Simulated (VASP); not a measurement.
```
AuCu3
1.0
    3.77750     0.00000     0.00000
    0.00000     3.77750     0.00000
    0.00000     0.00000     3.77750
Cu Au
3 1
Direct
  0.00000   0.50000   0.50000
  0.50000   0.00000   0.50000
  0.50000   0.50000   0.00000
  0.00000   0.00000   0.00000
```

These are PBE GGA, VASP's PBE PAW potentials (set 64) (plane waves; VASP) values and carry that method's errors. Settings: 480 eV cut-off, 8×8×8 Γ-centred mesh, first-order Methfessel-Paxton smearing of 0.10 eV, potentials Cu Au.

Each row applies one change to this cell, which was relaxed at other settings and keeps the small stress of the first row; at a fixed cut-off the stress holds a Pulay part, so it need not integrate to ΔE exactly. Stress is in GPa, positive when the cell is compressed.

| change | ΔE (meV/atom) | σxx | σyy | σzz | largest shear component, with its sign (GPa) |
|---|---|---|---|---|---|
| none | 0.0 | 0.78 | 0.78 | 0.78 | 0.00 |
| isotropic strain of -4.0 % | ___ | ___ | ___ | ___ | ___ |
| isotropic strain of +1.5 % | 7.6 | -5.00 | -5.00 | -5.00 | 0.00 |
| isotropic strain of -3.0 % | ___ | ___ | ___ | ___ | ___ |

Q: Complete the blanks.

A: 
- isotropic strain of -3.0 %, ΔE (meV/atom): 63.6
- isotropic strain of -3.0 %, σxx: 17.31
- isotropic strain of -3.0 %, σyy: 17.31
- isotropic strain of -3.0 %, σzz: 17.31
- isotropic strain of -3.0 %, largest shear component, with its sign (GPa): 0.00
- isotropic strain of -4.0 %, ΔE (meV/atom): 113.7
- isotropic strain of -4.0 %, σxx: 24.72
- isotropic strain of -4.0 %, σyy: 24.72
- isotropic strain of -4.0 %, σzz: 24.72
- isotropic strain of -4.0 %, largest shear component, with its sign (GPa): 0.00

Failed runs are left out, and for metals the shear rows, which the mesh's noise covers.

The compound is Cu3Au in the L1_2 structure.
